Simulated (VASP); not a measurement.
# ZnB (Pm-3m) in VASP: reference runs, part 2 of 2

VASP 6.6.1.

### Step 4. Equation of state, PBE, 10.40 Å³/atom (volume scaled by 0.94)

The input, INCAR:

```
SYSTEM = ZnB
PREC     = Accurate       ! precision mode
ENCUT    = 520            ! plane-wave cutoff, eV
EDIFF    = 1E-7           ! SCF threshold, eV
ISMEAR   = -1             ! smearing method
SIGMA    = 0.05           ! smearing width, eV
LREAL    = .FALSE.        ! projectors in reciprocal space
LASPH    = .TRUE.         ! aspherical terms in the spheres
NELM     = 60             ! most SCF steps
ALGO     = Normal         ! electronic algorithm
ISIF     = 2              ! what is computed and relaxed
LWAVE    = .FALSE.        ! write WAVECAR
LCHARG   = .FALSE.        ! write CHGCAR
GGA      = PE             ! functional
NBANDS   = 14             ! bands
```

The input, KPOINTS:

```
Automatic mesh
0
G
  9 9 9
  0 0 0
```

The input, POSCAR:

```
ZnB
1.0
    2.7500606540      0.0000000000      0.0000000000
    0.0000000000      2.7500606540      0.0000000000
    0.0000000000      0.0000000000      2.7500606540
Zn B
1 1
Direct
    0.0000000000      0.0000000000      0.0000000000
    0.5000000000      0.5000000000      0.5000000000
```

The run is started by

```bash
> cat potpaw_PBE.64/Zn/POTCAR potpaw_PBE.64/B/POTCAR > POTCAR
> mpirun -np 1 vasp_std > vasp.out
```

Run time: 5.7 s. Hardware: 1 thread of AMD EPYC 9R45 (Zen 5), shared host; peak memory 0.09 GiB.

The run converged. Its results:

| Property | Result |
| --- | --- |
| Free energy | -5.3348 eV |
| Pressure | 8.9 GPa |
| Band gap on the k mesh | none (metal or under the smearing width) |

### Step 5. Equation of state, PBE, 10.62 Å³/atom (volume scaled by 0.96)

The input, INCAR:

```
SYSTEM = ZnB
PREC = Accurate
ENCUT = 520
EDIFF = 1E-7
ISMEAR = -1
SIGMA = 0.05
LREAL = .FALSE.
LASPH = .TRUE.
NELM = 80
ALGO = Normal
ISIF = 2
LWAVE = .FALSE.
LCHARG = .FALSE.
GGA = PE
NBANDS = 14
```

KPOINTS is that of step 4.

The input, POSCAR:

```
ZnB
1.0
    2.7694279164      0.0000000000      0.0000000000
    0.0000000000      2.7694279164      0.0000000000
    0.0000000000      0.0000000000      2.7694279164
Zn B
1 1
Direct
    0.0000000000      0.0000000000      0.0000000000
    0.5000000000      0.5000000000      0.5000000000
```

The run is started by

```bash
> cat potpaw_PBE.64/Zn/POTCAR potpaw_PBE.64/B/POTCAR > POTCAR
> mpirun -np 1 vasp_std > vasp.out
```

It took 7.5 s on 1 thread of AMD EPYC 9R45 (Zen 5), shared host; peak memory 0.1 GiB.

It converged, with:

```yaml
Free_energy: -5.3553 eV
Pressure: 5.8 GPa
Band_gap_on_the_k_mesh: none (metal or under the smearing width)
```

### Step 6. Equation of state, PBE, 10.84 Å³/atom (volume scaled by 0.98)

The input, INCAR:

```
ALGO = Normal
EDIFF = 1E-7
ENCUT = 520
GGA = PE
ISIF = 2
ISMEAR = -1
LASPH = True
LCHARG = False
LREAL = False
LWAVE = False
NBANDS = 14
NELM = 100
PREC = Accurate
SIGMA = 0.05
```

The input, KPOINTS:

```
k-points
0
Gamma
  9 9 9
```

The input, POSCAR:

```
ZnB
1.0
    2.7885280229      0.0000000000      0.0000000000
    0.0000000000      2.7885280229      0.0000000000
    0.0000000000      0.0000000000      2.7885280229
Zn B
1 1
Direct
    0.0000000000      0.0000000000      0.0000000000
    0.5000000000      0.5000000000      0.5000000000
```

Potentials or basis: VASP PAW PBE potentials, release 64 (Zn, B).

The run is started by

```bash
> cat potpaw_PBE.64/Zn/POTCAR potpaw_PBE.64/B/POTCAR > POTCAR
> mpirun -np 1 vasp_std > vasp.out
```

Run time: 6.9 s. Hardware: 1 thread of AMD EPYC 9R45 (Zen 5), shared host; peak memory 0.1 GiB.

It converged, with:

| Item | Value |
| --- | --- |
| Free energy | -5.3676 eV |
| Pressure | 3.1 GPa |
| Band gap on the k mesh | none (metal or under the smearing width) |

### Step 7. Equation of state, PBE, 11.28 Å³/atom (volume scaled by 1.02)

The input, INCAR:

```
SYSTEM = ZnB
ALGO     = Normal         ! electronic algorithm
EDIFF    = 1E-7           ! SCF threshold, eV
ENCUT    = 520            ! plane-wave cutoff, eV
GGA      = PE             ! functional
ISIF     = 2              ! what is computed and relaxed
ISMEAR   = -1             ! smearing method
LASPH    = .TRUE.         ! aspherical terms in the spheres
LCHARG   = .FALSE.        ! write CHGCAR
LREAL    = .FALSE.        ! projectors in reciprocal space
LWAVE    = .FALSE.        ! write WAVECAR
NBANDS   = 14             ! bands
NELM     = 60             ! most SCF steps
PREC     = Accurate       ! precision mode
SIGMA    = 0.05           ! smearing width, eV
```

The input, KPOINTS:

```
k-points
0
G
  9 9 9
  0 0 0
```

The input, POSCAR:

```
ZnB
1.0
    2.8259623961      0.0000000000      0.0000000000
    0.0000000000      2.8259623961      0.0000000000
    0.0000000000      0.0000000000      2.8259623961
Zn B
1 1
Direct
    0.0000000000      0.0000000000      0.0000000000
    0.5000000000      0.5000000000      0.5000000000
```

The run is started by

```bash
> cat potpaw_PBE.64/Zn/POTCAR potpaw_PBE.64/B/POTCAR > POTCAR
> mpirun -np 1 vasp_std > vasp.out
```

Wall time 7.5 s (1 thread of AMD EPYC 9R45 (Zen 5), shared host); peak memory 0.1 GiB.

It converged, with:

```
Free energy            : -5.3713 eV
Pressure               : -1.6 GPa
Band gap on the k mesh : none (metal or under the smearing width)
```

### Step 8. Equation of state, PBE, 11.51 Å³/atom (volume scaled by 1.04)

The input, INCAR:

```
ALGO = Normal
EDIFF = 1E-7
ENCUT = 520
GGA = PE
ISIF = 2
ISMEAR = -1
LASPH = T
LCHARG = F
LREAL = F
LWAVE = F
NBANDS = 14
NELM = 100
PREC = Accurate
SIGMA = 0.05
```

The input, KPOINTS:

```
k-points
0
Gamma
  9 9 9
```

The input, POSCAR:

```
ZnB
1.0
    2.8443133155      0.0000000000      0.0000000000
    0.0000000000      2.8443133155      0.0000000000
    0.0000000000      0.0000000000      2.8443133155
Zn B
1 1
Direct
    0.0000000000      0.0000000000      0.0000000000
    0.5000000000      0.5000000000      0.5000000000
```

The run is started by

```bash
> cat potpaw_PBE.64/Zn/POTCAR potpaw_PBE.64/B/POTCAR > POTCAR
> mpirun -np 1 vasp_std > vasp.out
```

Run time: 7.4 s. Hardware: 1 thread of AMD EPYC 9R45 (Zen 5), shared host; peak memory 0.1 GiB.

It converged, with:

| Item | Value |
| --- | --- |
| Free energy | -5.3642 eV |
| Pressure | -3.6 GPa |
| Band gap on the k mesh | none (metal or under the smearing width) |

### Step 9. Equation of state, PBE, 11.73 Å³/atom (volume scaled by 1.06)

The input, INCAR:

```
PREC = Accurate ; ENCUT = 520
EDIFF = 1E-7 ; ISMEAR = -1
SIGMA = 0.05 ; LREAL = F
LASPH = T ; NELM = 80
ALGO = Normal ; ISIF = 2
LWAVE = F ; LCHARG = F
GGA = PE ; NBANDS = 14
```

The input, KPOINTS:

```
regular mesh
0
Gamma
  9 9 9
```

The input, POSCAR:

```
ZnB
1.0
    2.8624304493      0.0000000000      0.0000000000
    0.0000000000      2.8624304493      0.0000000000
    0.0000000000      0.0000000000      2.8624304493
Zn B
1 1
Direct
    0.0000000000      0.0000000000      0.0000000000
    0.5000000000      0.5000000000      0.5000000000
```

Potentials or basis: VASP PAW PBE potentials, release 64 (Zn, B).

The run is started by

```bash
> cat potpaw_PBE.64/Zn/POTCAR potpaw_PBE.64/B/POTCAR > POTCAR
> mpirun -np 1 vasp_std > vasp.out
```

OUTCAR:

```text
PREC = Accurate
   ENCUT = 520
   EDIFF = 1E-7
   ISMEAR = -1
   LREAL = F
   LASPH = T
   NELM = 80
   ISIF = 2
   GGA = PE

 Found     35 irreducible k-points:

 Following reciprocal coordinates:
            Coordinates               Weight
  0.000000  0.000000  0.000000      1.000000
  0.111111  0.000000  0.000000      6.000000
  0.222222  0.000000  0.000000      6.000000
  0.333333  0.000000  0.000000      6.000000
  0.444444  0.000000  0.000000      6.000000
  0.111111  0.111111  0.000000     12.000000
   k-points           NKPTS =     35   k-points in BZ     NKDIM =     35   number of bands    NBANDS=     14
   number of dos      NEDOS =    301   number of ions     NIONS =      2
   total plane-waves  NPLWV =  13824
   dimension x,y,z NGX =    24 NGY =   24 NGZ =   24
   dimension x,y,z NGXF=    48 NGYF=   48 NGZF=   48
   ions per type =               1   1
   NGX,Y,Z   is equivalent  to a cutoff of  13.94, 13.94, 13.94 a.u.
   NGXF,Y,Z  is equivalent  to a cutoff of  27.88, 27.88, 27.88 a.u.
 SYSTEM =  unknown system
   PREC   = accura    normal or accurate (medium, high low for compatibility)
   ISTART =      0    job   : 0-new  1-cont  2-samecut
   ICHARG =      2    charge: 1-file 2-atom 10-const
   ISPIN  =      1    spin polarized calculation?
   LNONCOLLINEAR =      F non collinear calculations
[... 61 lines left out ...]
  band No.  band energies     occupation
      1      -8.0588      2.00000
      2      -3.7660      2.00000
      3      -3.7660      2.00000
      4      -3.0266      2.00000
      5      -3.0266      2.00000
      6      -3.0266      2.00000
      7       6.0309      0.00000
      8       6.0309      0.00000
      9       6.0309      0.00000
     10      10.6406      0.00000
     11      13.7470      0.00000
     12      13.7470      0.00000
     13      20.7145      0.00000
     14      20.7145      0.00000
[... 71 lines left out ...]
      1      -7.6400      2.00000
      2      -3.7313      2.00000
      3      -3.7043      2.00000
      4      -3.1089      2.00000
      5      -3.0747      2.00000
      6      -3.0503      2.00000
      7       4.8905      0.00000
      8       4.9798      0.00000
      9       6.4366      0.00000
     10      11.5027      0.00000
     11      14.4986      0.00000
     12      15.1761      0.00000
     13      18.8976      0.00000
     14      19.6053      0.00000

 [... further k-points ...]
[... 5 lines left out ...]
  --------------------------------------------------------------------------------------
  -------------------------------------------------------------------------------------
  Total       -0.7833694     -0.7833694     -0.7833694     -0.0000000     -0.0000000      0.0000000
  in kB      -53.5146096    -53.5146096    -53.5146096     -0.0000000     -0.0000000      0.0000000
  external PRESSURE =     -53.5146096 kB  Pullay stress =       0.0000000 kB

 VOLUME and BASIS-vectors are now :
 -----------------------------------------------------------------------------
  energy-cutoff  :      520.00
  volume of cell :       23.45
      direct lattice vectors                 reciprocal lattice vectors
     2.862430449  0.000000000  0.000000000     0.349353466  0.000000000  0.000000000
     0.000000000  2.862430449  0.000000000     0.000000000  0.349353466  0.000000000
     0.000000000  0.000000000  2.862430449     0.000000000  0.000000000  0.349353466

 POSITION                                       TOTAL-FORCE (eV/Angst)
 -----------------------------------------------------------------------------------
      0.00000      0.00000      0.00000         0.000000      0.000000      0.000000
      1.43122      1.43122      1.43122         0.000000      0.000000      0.000000
 -----------------------------------------------------------------------------------
    total drift:                               -0.000000      0.000000      0.000000

  FREE ENERGIE OF THE ION-ELECTRON SYSTEM (eV)
  ---------------------------------------------------
  free  energy   TOTEN  =        -5.3518676753 eV

  energy  without entropy=       -5.3443672730  energy(sigma->0) =       -5.34811747
```

OSZICAR:

```text
N       E                     dE             d eps       ncg     rms          rms(c)
DAV:   1     0.541879740785E+02    0.54188E+02   -0.72333E+03   986   0.140E+03
DAV:   2    -0.366938500177E+01   -0.57857E+02   -0.53663E+02  1064   0.235E+02
DAV:   3    -0.580501927227E+01   -0.21356E+01   -0.21175E+01  1196   0.438E+01
DAV:   4    -0.581354759071E+01   -0.85283E-02   -0.85276E-02  1088   0.270E+00
DAV:   5    -0.581355805952E+01   -0.10469E-04   -0.10469E-04  1094   0.996E-02    0.498E+00
DAV:   6    -0.540099181009E+01    0.41257E+00   -0.16462E+00  1220   0.369E+01    0.454E+00
DAV:   7    -0.536081084731E+01    0.40181E-01   -0.19290E-01  1160   0.903E+00    0.210E+00
DAV:   8    -0.535253669430E+01    0.82742E-02   -0.11356E-02  1122   0.140E+00    0.428E-01
DAV:   9    -0.535189704692E+01    0.63965E-03   -0.16475E-03  1216   0.878E-01    0.371E-02
DAV:  10    -0.535186634262E+01    0.30704E-04   -0.24421E-04  1296   0.302E-01    0.161E-02
DAV:  11    -0.535186797213E+01   -0.16295E-05   -0.10717E-05  1058   0.370E-02    0.415E-03
DAV:  12    -0.535186767354E+01    0.29859E-06   -0.36805E-07  1088   0.725E-03    0.701E-04
DAV:  13    -0.535186767530E+01   -0.17603E-08   -0.42404E-08   526   0.184E-03
   1 F= -.53518677E+01 E0= -.53481175E+01  d E =-.750040E-02
```

stdout:

```text
POSCAR found type information on POSCAR ZnB
 POSCAR found :  2 types and       2 ions
 scaLAPACK will be used
 LDA part: xc-table for (Slater+PW92), standard interpolation
 POSCAR, INCAR and KPOINTS ok, starting setup
 FFT: planning ... GRIDC
 FFT: planning ... GRID_SOFT
 FFT: planning ... GRID
 WAVECAR not read
 entering main loop
```

Wall time 7.5 s (1 thread of AMD EPYC 9R45 (Zen 5), shared host); peak memory 0.11 GiB.

What came out:

```
Free energy            : -5.3519 eV
Pressure               : -5.4 GPa
Band gap on the k mesh : none (metal or under the smearing width)
```

### Step 10. Equation of state, PBE

No new run: the results of the series are fitted here.

What came out:

```
Equilibrium volume                      : 11.12 Å³/atom
Bulk modulus                            : 114 GPa
Pressure derivative of the bulk modulus : 4.7
```

Energy against volume, from the lowest point:
```csv
volume (Å³/atom),energy (meV/atom)
10.399,18.96
10.620,8.72
10.842,2.55
11.063,0.00
11.284,0.69
11.505,4.26
11.727,10.41
```

### Step 11. The runs side by side

```csv
task,cell,gap on the mesh (eV),pressure (GPa)
single point,as given,none,0.6
single point,"atoms moved at random, drawn with an rms of 0.05 Å",none,0.7
equation of state,as given,-,-
```

Alike in all rows: level PBE; potentials or basis VASP PAW PBE potentials, release 64 (Zn, B); no spin polarisation; k mesh 9 × 9 × 9; cutoff (eV) 520; smearing fermi-dirac 0.05 eV.

Absolute energies hang on the potentials; compare differences alone.
